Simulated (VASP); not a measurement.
A 63-atom supercell of GaAs (zinc blende) holds Ga vacancy in charge state -2. It is relaxed twice, with the total moment held at 1 and at 3 μB. All values below come from PBE GGA, VASP's PBE PAW potentials (set 64) (plane waves; VASP). Settings: PREC = Normal, LREAL = Auto, ISYM = 0, NELECT = 255.0, EDIFF = 1E-5, 400 eV cut-off, 1×1×1 Γ-centred mesh, Gaussian smearing of 0.050 eV, potentials Ga As.

The cell is charged, with a uniform compensating background. The supercell is sampled at Γ alone, which is coarse: total energies, pressure and levels can be off, energies of defects by several tenths of an eV.

Problem. Which spin state lies lower, and by how much?

Solution. The state with 1 μB lies lower, by 0.05 eV. That is within the error of the method. The 3 μB state is no pure high-spin state of the vacancy: it puts an electron into the host's conduction band, with its spin spread over the whole cell. It costs so little because PBE makes the gap of GaAs far too small.

The cell is a supercell with a defect, built from GaAs (zinc blende).
